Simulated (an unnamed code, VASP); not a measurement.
## BeTe in two plane-wave programs

Aim: how closely do two programs agree when they are given the same cell, functional and k mesh? The cell is generated by rule, not measured, and may not be a known phase. The structure shown is the end of the unnamed-code relaxation below.

Calculated with the unnamed code; plane waves, with VASP 6.6.1 beside it; PBEsol.

## Step 1: Set-up

The structure is tetragonal, space group I-4m2 (No. 119). Conventional cell: a = 4.002 Å, b = 4.002 Å, c = 5.559 Å, α = 90.00°, β = 90.00°, γ = 90.00°. Be has 4 Te at 2.44 Å nearest. Nearest to Te lie 4 Be at 2.44 Å. Farther neighbours and most contacts between anions are not listed.

## Step 2: unnamed code: relaxation, PBEsol

The unnamed code runs on its default PAW (the set named soft_2) files.

This run makes the geometry at which the two programs are then compared.

File input.yaml:

```yaml
crystal:
  lattice:
    - [4.002, 0.0, 0.0]
    - [0.0, 4.002, 0.0]
    - [0.0, 0.0, 5.6602221264]
  atoms:
    - { symbol: Be, position: [0.0, 0.0, 0.0] }
    - { symbol: Te, position: [0.5, 0.0, 0.25] }
    - { symbol: Be, position: [0.5, 0.5, 0.5] }
    - { symbol: Te, position: [0.0, 0.5, 0.75] }
kpoints:
  mp_grid: { grid: [6, 6, 4] }
scf:
  occupations: { method: fixed }
  max_iter: 120
hamiltonian:
  xc: pbesol
output: {}
relax:
  f_tol: 0.01
  max_steps: 40
  cell: { fix: [a, b, angles] }
```

Started as:

```console
$ dft run input.yaml --threads 4 --pin off --max-ram 10240MiB --backend cpu --events-out ev --progress --plain --runs-dir out
```

Numbers of over 12 decimals in the logs are rounded to 6 here.

Log:

```text
Engine: dft, aarch64-unknown-linux-gnu
Pseudopotentials: kind: paw
Pseudopotential: Be, paw, valence charge 2, recommended cutoff 420 eV (normal), Be.paw
Pseudopotential: Te, paw, valence charge 16, recommended cutoff 420 eV (normal), Te.paw
Functional definition: PBEsol
  exchange = pbesol_x
  correlation = pbesol_c
Crystal: 4 atoms, lattice volume = 90.654 Å³
Basis set: ecut = 420 eV, 1787 PW (Γ), exchange–correlation on 54×54×80 points (8 copies of the dense FFT grid, shifted against one another)
Bands: 22, of which v1, the nominal top of the filled ones, is band 18 counted from 1 (17 counted from 0)
Symmetry: 16 space group operations
Space group: I-4m2 (ITA 119), of the structure as read, at distance tolerance 4.5e-5 Å
k-points: 30 of 144 (time reversal used)
Non-local potential: Be, projectors of the file, l = 0: 2, l = 1: 2, l = 2: 1
Non-local potential: Te, projectors of the file, l = 0: 2, l = 1: 2, l = 2: 2, l = 3: 2
PAW form: soft (Blöchl's): semilocal exchange-correlation on the pseudo side does not see the compensation charge
PAW frozen core: Be, regenerated for the run's functional, and the local potential with it (the file was generated under x = pbe(κ = 0.804, μ = 0.219515), c = pbe(β = 0.066725))
PAW frozen core: Te, regenerated for the run's functional, and the local potential with it (the file was generated under x = pbe(κ = 0.804, μ = 0.219515), c = pbe(β = 0.066725))
PAW one-centre angular grid: Be, 110 points (default); XC on 64 Gauss nodes
PAW one-centre angular grid: Te, 590 points (default); XC on 64 Gauss nodes
Initial density: superposition of atomic densities (neutral atoms: chi_scale 0, normalization atom), corrected by the library's trained network
Initial wavefunctions: pseudopotential atomic-orbital guess
Functional: x = pbesol(κ = 0.804, μ = 0.123457), c = pbesol(β = 0.046)
SCF iter   1: F=—  HF=-13985.116789 eV  |F-HF|=—  |Δ(HF+E_count)|=         —  Δρ=2.61e-3  dr2=8.33e-3  ethr=1.77e-3  ⟨swp⟩=5.5  Hψ=2876  notcnv=0  defer=51
preconditioner: auto → Resta (q_TF=auto, 2.339 Å⁻¹)  ε∞=4.1  [insulator: Δε(μ)=1.914 eV  Ē_g=8.890 eV  n_scr=20 (ndim 8)  ℏωp=15.6 eV  f_vac=0.010  ε∞_Penn≈4.1]
SCF iter   2: F=—  HF=-13985.113873 eV  |F-HF|=—  |Δ(HF+E_count)|=   2.92e-3  Δρ=1.15e-3  dr2=1.51e-3  ethr=2.31e-5  ⟨swp⟩=2.0  Hψ=1098  notcnv=0  defer=60
SCF iter   3: F=—  HF=-13985.113474 eV  |F-HF|=—  |Δ(HF+E_count)|=   3.99e-4  Δρ=2.90e-4  dr2=1.38e-4  ethr=4.20e-6  ⟨swp⟩=3.0  Hψ=1260  notcnv=0  defer=60
SCF iter   4: F=—  HF=-13985.113462 eV  |F-HF|=—  |Δ(HF+E_count)|=   1.17e-5  Δρ=1.30e-4  dr2=2.82e-5  ethr=3.82e-7  ⟨swp⟩=2.5  Hψ=1034  notcnv=0  defer=53
SCF iter   5: F=—  HF=-13985.113436 eV  |F-HF|=—  |Δ(HF+E_count)|=   2.63e-5  Δρ=4.59e-5  dr2=3.18e-6  ethr=7.84e-8  ⟨swp⟩=2.0  Hψ=900  notcnv=0  defer=38
SCF iter   6: F=—  HF=-13985.113435 eV  |F-HF|=—  |Δ(HF+E_count)|=   9.14e-7  Δρ=1.14e-5  dr2=1.71e-7  ethr=8.84e-9  ⟨swp⟩=2.0  Hψ=896  notcnv=0  defer=37
SCF iter   7: F=-13985.113435 eV  HF=-13985.113435 eV  |F-HF|=8.55e-11  |Δ(HF+E_count)|=   2.60e-8  Δρ=1.02e-6  dr2=1.88e-9  ethr=2.78e-10  ⟨swp⟩=5.0  Hψ=2257  notcnv=0
SCF 1 converged in 7 iterations: F = -13985.113435 eV  dr2 = 1.88e-9
  greatest PAW one-centre occupation: 0.998 electrons in one spin orbital (limit 2), on the Te atom at site 3 (counted from 0), in its partial waves of l = 2
relax step   1: F+E_penalty+E_count = -13985.11343485 eV  Δ(F+E_penalty+E_count) = +0.000e0 eV  max|allowed force component| = 2.255e-17 eV/Å  Δτ_max = 0.0000 Å  P = -1.660 GPa  Ω = 90.654 Å³  fix = [a, b, alpha, beta, gamma]  reactions: a -1.632, b -1.632 GPa  (7 SCF iters, dr2 threshold 1.00e-7 eV, accepted)
[...]
relax step   2: F+E_penalty+E_count = -13985.12102625 eV  Δ(F+E_penalty+E_count) = -7.591e-3 eV  max|allowed force component| = 6.099e-17 eV/Å  Δτ_max = 0.0000 Å  P = -0.188 GPa  Ω = 88.315 Å³  energy of the carried Pulay correction = +3.426e-4 eV  fix = [a, b, alpha, beta, gamma]  reactions: a -0.656, b -0.656 GPa  (5 SCF iters, dr2 threshold 4.00e-7 eV, accepted)
[...]
relax step   3: F+E_penalty+E_count = -13985.12254149 eV  Δ(F+E_penalty+E_count) = -1.515e-3 eV  max|allowed force component| = 1.252e-16 eV/Å  Δτ_max = 0.0000 Å  P = -0.655 GPa  Ω = 89.025 Å³  energy of the carried Pulay correction = +2.376e-4 eV  fix = [a, b, alpha, beta, gamma]  reactions: a -0.974, b -0.974 GPa  (4 SCF iters, dr2 threshold 4.00e-7 eV, accepted)
[...]
relax step   4: F+E_penalty+E_count = -13985.12231217 eV  Δ(F+E_penalty+E_count) = +2.293e-4 eV  max|allowed force component| = 1.144e-16 eV/Å  Δτ_max = 0.0000 Å  P = -0.656 GPa  Ω = 89.025 Å³  fix = [a, b, alpha, beta, gamma]  reactions: a -0.975, b -0.975 GPa  stress off target by 1.75e-2 GPa on what of the cell is left free  SCF on the basis re-selected at this cell (its energy is not comparable with the rows above)  (5 SCF iters)
basis re-selected at this cell: Δ(F+E_penalty+E_count) = +2.293e-4 eV, ΔP = -0.001 GPa vs the last step (what re-selecting the basis moved, of the pressure what is left beyond the Pulay correction that the steps carried, after the strain that the cell walked since its last selection, with what the two solves' SCF thresholds leave and, on support functions, any second-order correction that the steps lacked; it is no m [...]
SCF converged after 5 iterations
Free energy (F): -13985.122312 eV
Harris-Foulkes:  -13985.122312 eV  (|F-HF|=3.64e-12)
Internal energy: -13985.122312 eV  (E = F + TS)
E sigma→0 (E₀):  -13985.122312 eV
Fermi energy:    7.417299 eV
--- Per-component energies (eV) ---
  E_band       = -537.455387
  E_kinetic    = 400.418995
  E_local      = -2738.064557  (includes V_loc(G=0)·N_el)
  E_nonlocal   = -605.518235
  E_hartree    = 1710.287152
  E_xc         = -284.813567
  E_vxc        = -248.679468  (∫ρ·V_xc dr)
  E_paw        = -9285.602287  (= ΣΔE_a)
  E_vpaw       = -766.186156  (= ΣTr[D̂ρ^β])
  E_aug_tail   = -0.000379  (compensation charges beyond the density's cutoff)
  E_ewald      = -3182.598128
  E_core_change = 0.768693  (= ΣΔE_core)
  E_smearing   = -0.000000  (= −TS)
  E_closure    = 0.000000  (closes the sum)
  Σ components = -13985.122312   (vs F -13985.122312, Δ=0.00e0)
--- Forces (eV/Å), atoms counted from 1 ---
  atom   1  Be    -0.00000000     0.00000000     0.00000000
  atom   2  Te    -0.00000000     0.00000000     0.00000000
  atom   3  Be    -0.00000000     0.00000000     0.00000000
  atom   4  Te    -0.00000000     0.00000000     0.00000000
  max |Σ_I F_I| component: 5.42e-16 eV/Å
--- Stress (GPa, compression-positive) ---
       -0.974746       0.000000       0.000000
        0.000000      -0.974746       0.000000
        0.000000       0.000000      -0.017491
  P = ⅓ Tr σ = -0.6557 GPa (-6.557 kbar)
--- Relaxed structure (3 steps of the walk, 3 accepted, 1 SCFs on fresh bases) ---
  F+E_penalty+E_count = -13985.12231217 eV   max|allowed force component| = 1.144e-16 eV/Å   (the final SCF, on the basis selected at the relaxed cell)
  cell:  # Å, volume = 89.0254 Å³
    - [4.002, 0.0, 0]
    - [0.0, 4.002, 0]
    - [0, 0, 5.558526]
  atoms:
    - { symbol: Be, position: [0, 0, 0] }
    - { symbol: Te, position: [0.5, 0, 0.25] }
    - { symbol: Be, position: [0.5, 0.5, 0.5] }
    - { symbol: Te, position: [0, 0.5, 0.750000] }
```

Run time: 4.3 s. Hardware: 4 threads of Arm Neoverse V2, shared host; peak memory 0.35 GiB.

## Step 3: VASP: single point, PBEsol

The same cell, functional and mesh now go to VASP, with its own data sets.

Lines of VASP's logs that name or quote its potential files are left out.

File INCAR:

```
SYSTEM = BeTe
PREC = Accurate
ENCUT = 600
EDIFF = 1E-06
NELM = 120
ISMEAR = 0
SIGMA = 0.01
LREAL = .FALSE.
ALGO = Normal
GGA = PS
NBANDS = 14
LORBIT = 11
LWAVE = .FALSE.
LCHARG = .FALSE.
ISIF = 2
LASPH = .TRUE.
GGA_COMPAT = .FALSE.
EFERMI = MIDGAP
```

File POSCAR:

```
BeTe
1.0
    4.0020000000      0.0000000000      0.0000000000
    0.0000000000      4.0020000000      0.0000000000
    0.0000000000      0.0000000000      5.5585259266
Be Te
2 2
Direct
    0.0000000000      0.0000000000      0.0000000000
    0.5000000000      0.5000000000      0.5000000000
    0.5000000000      0.0000000000      0.2500000000
    0.0000000000      0.5000000000      0.7500000000
```

File KPOINTS:

```
Automatic mesh
0
Gamma
6 6 4
0 0 0
```

Potentials, in the order of the species: Be and Te (PBE family, release 64).

Started as:

```console
$ mpirun -np 1 vasp_std
```

Log:

```text
[banner, memory and clock lines left out]
running    1 mpi-ranks, on    1 nodes
 distrk:  each k-point on    1 cores,    1 groups
 distr:  one band on    1 cores,    1 groups

 POSCAR found type information on POSCAR BeTe
 POSCAR found :  2 types and       4 ions
|                                                                             |
|               ----> ADVICE to this user running VASP <----                  |
|                                                                             |
|     You enforced a specific xc type in the INCAR file but a different       |
|     [... a line on the potential file left out ...]
|     I HOPE YOU KNOW WHAT YOU ARE DOING!                                     |
|                                                                             |

 LDA part: xc-table for (Slater+PW92), standard interpolation
 POSCAR, INCAR and KPOINTS ok, starting setup
 FFT: planning ... GRIDC
 FFT: planning ... GRID_SOFT
 FFT: planning ... GRID
 WAVECAR not read
 entering main loop
       N       E                     dE             d eps       ncg     rms          rms(c)
DAV:   1     0.573872241385E+02    0.57387E+02   -0.65168E+03   840   0.104E+03
DAV:   2    -0.119989603981E+02   -0.69386E+02   -0.62706E+02  1102   0.146E+02
DAV:   3    -0.166084602426E+02   -0.46095E+01   -0.45628E+01  1176   0.453E+01
DAV:   4    -0.166976959991E+02   -0.89236E-01   -0.89197E-01  1040   0.720E+00
DAV:   5    -0.166995254723E+02   -0.18295E-02   -0.18294E-02  1160   0.101E+00    0.564E+00
DAV:   6    -0.164972263190E+02    0.20230E+00   -0.12500E-01   972   0.191E+00    0.341E+00
DAV:   7    -0.164252518062E+02    0.71975E-01   -0.15898E-01  1020   0.212E+00    0.461E-01
DAV:   8    -0.164246866312E+02    0.56517E-03   -0.76770E-03  1014   0.601E-01    0.823E-02
DAV:   9    -0.164248288562E+02   -0.14222E-03   -0.34654E-04  1038   0.132E-01    0.281E-02
DAV:  10    -0.164248637405E+02   -0.34884E-04   -0.21091E-05  1044   0.283E-02    0.177E-02
DAV:  11    -0.164248780215E+02   -0.14281E-04   -0.13380E-05  1002   0.230E-02    0.266E-03
DAV:  12    -0.164248782882E+02   -0.26671E-06   -0.38825E-07   756   0.387E-03
   1 F= -.16424878E+02 E0= -.16424878E+02  d E =0.000000E+00
```

OUTCAR, selected parts (step 3):

```text
ion  position               nearest neighbor table
   1  0.000  0.000  0.000-   3 2.44   4 2.44   4 2.44   3 2.44
   2  0.500  0.500  0.500-   3 2.44   4 2.44   3 2.44   4 2.44
   3  0.500  0.000  0.250-   1 2.44   2 2.44   2 2.44   1 2.44
   4  0.000  0.500  0.750-   1 2.44   2 2.44   1 2.44   2 2.44

  LATTYP: Found a simple tetragonal cell.
 ALAT       =     4.0020000000
 C/A-ratio  =     1.3889370131

 Subroutine GETGRP returns: Found  8 space group operations
 (whereof  8 operations were pure point group operations)

The static configuration has the point symmetry D_2d.

 Found     30 irreducible k-points:

   k-points           NKPTS =     30   k-points in BZ     NKDIM =     30   number of bands    NBANDS=     14

   dimension x,y,z NGX =    32 NGY =   32 NGZ =   48
   dimension x,y,z NGXF=    64 NGYF=   64 NGZF=   96

   ENCUT  =  600.0 eV  44.10 Ry    6.64 a.u.   7.99  7.99 11.10*2*pi/ulx,y,z

   NELECT =      16.0000    total number of electrons

 k-points in reciprocal lattice and weights: Automatic mesh
   0.00000000  0.00000000  0.00000000       0.007
   0.16666667  0.00000000  0.00000000       0.028
   0.33333333  0.00000000  0.00000000       0.028
   0.50000000  0.00000000  0.00000000       0.014
   0.16666667  0.16666667  0.00000000       0.028
   0.33333333  0.16666667  0.00000000       0.056
   0.50000000  0.16666667  0.00000000       0.028
   0.33333333  0.33333333  0.00000000       0.028
   0.50000000  0.33333333  0.00000000       0.028
[...]
0.50000000  0.33333333  0.50000000       0.028
   0.50000000  0.50000000  0.50000000       0.007

 average (electrostatic) potential at core
       1 -34.8626       2 -34.8626       3 -88.5776       4 -88.5776

 E-fermi :   5.9551

 k-point     1 :       0.0000    0.0000    0.0000
  band No.  band energies     occupation
    ...
      4       2.2884      2.00000
      5       2.2884      2.00000
      6       5.0096      2.00000
      7       5.0096      2.00000
      8       5.1034      2.00000
      9       6.8068      0.00000
     10       7.5500      0.00000
     11       8.6154      0.00000
     12       8.6515      0.00000
     13       8.6515      0.00000
    ...

 k-point     2 :       0.1667    0.0000    0.0000
  band No.  band energies     occupation
    ...
      4       1.5365      2.00000
      5       2.4763      2.00000
      6       3.6927      2.00000
      7       4.4242      2.00000
      8       4.8870      2.00000
      9       7.2803      0.00000
     10       8.7434      0.00000
     11       8.7817      0.00000
     12       8.8507      0.00000
     13       9.1027      0.00000
    ...

 k-point     3 :       0.3333    0.0000    0.0000
  band No.  band energies     occupation
    ...
      4       1.0534      2.00000
      5       1.8812      2.00000
      6       3.0032      2.00000
      7       3.1221      2.00000
      8       4.4547      2.00000
      9       7.8854      0.00000
     10       9.0109      0.00000
     11       9.4752      0.00000
     12      10.0188      0.00000
     13      11.2381      0.00000
    ...

  Total       -0.4047389     -0.4047389      0.1232885      0.0000000      0.0000000     -0.0000000
  in kB       -7.2840301     -7.2840301      2.2188055      0.0000000      0.0000000     -0.0000000
  external PRESSURE =      -4.1164183 kB  Pullay stress =       0.0000000 kB

  energy-cutoff  :      600.00
  volume of cell :       89.03
      direct lattice vectors                 reciprocal lattice vectors
     4.002000000  0.000000000  0.000000000     0.249875062  0.000000000  0.000000000
     0.000000000  4.002000000  0.000000000     0.000000000  0.249875062  0.000000000
     0.000000000  0.000000000  5.558525927     0.000000000  0.000000000  0.179903811

 POSITION                                       TOTAL-FORCE (eV/Angst)
 -----------------------------------------------------------------------------------
      0.00000      0.00000      0.00000        -0.000000      0.000000     -0.000000
      2.00100      2.00100      2.77926         0.000000     -0.000000     -0.000000
      2.00100      0.00000      1.38963        -0.000000      0.000000     -0.000000
      0.00000      2.00100      4.16889        -0.000000     -0.000000      0.000000
 -----------------------------------------------------------------------------------
    total drift:                                0.000000      0.000000      0.000000

  FREE ENERGIE OF THE ION-ELECTRON SYSTEM (eV)
  ---------------------------------------------------
  free  energy   TOTEN  =       -16.4248782882 eV

  energy  without entropy=      -16.4248782882  energy(sigma->0) =      -16.42487829

 total charge
# of ion       s       p       d       tot
------------------------------------------
    1        0.372   0.573   0.000   0.944
    2        0.372   0.573   0.000   0.944
    3        1.333   2.138   0.033   3.504
    4        1.333   2.138   0.033   3.504
--------------------------------------------------
tot          3.409   5.421   0.066   8.896

[... 3 further parts left out ...]
```

The run ends at a pressure of -0.41 GPa.

## Step 4: Comparison

Known differences besides the potentials themselves: fixed occupations in the unnamed code, narrow Gaussian smearing in VASP; the data sets hold 36 valence electrons in the unnamed code (on its default PAW (the set named soft_2) files) and 16 in VASP; the cutoff is 420 eV in the unnamed code and 600 eV in VASP; the unnamed code makes its cores anew for this functional, VASP keeps those of its PBE data sets; the unnamed code's pressure holds a Pulay correction, VASP's none. Total energies have different zeros and are not compared.

Both answers:

```
              quantity  unnamed  VASP  difference
        pressure (GPa)   -0.66  -0.41       -0.24
gap on the k mesh (eV)   1.721  1.703      +0.018
```

A gap on the mesh is an upper bound, since the band edges may lie between its points.

## Step 5: Outcome

- difference in gap on the k mesh (single point, PBEsol): 0.018 eV

In words: The difference in gap on the k mesh is 0.018 eV (single point, PBEsol), within the 0.08 eV picked in this series as the mark of a large difference. The data sets hold unlike numbers of valence electrons (36 in the unnamed code and 16 in VASP), so part of the differences may come from the potentials. Such differences can come from data sets, numerical settings and the points named under the comparisons, not from the functional's error against experiment.

[Lines on the potential files, build, host, timing and source positions are cut from VASP's logs without a mark.]

[Logs are printed without paths, hosts, clocks, repeated set-up lines and the standing remarks that a program may print on its own settings, such as how far it seeks lower states.]

[Hosts, paths, dates, database ids (printed as entryN), source tags and the programs' standing remarks are cut or masked in the printed files.]

[VASP runs that did not converge can be left out without a line of their own.]
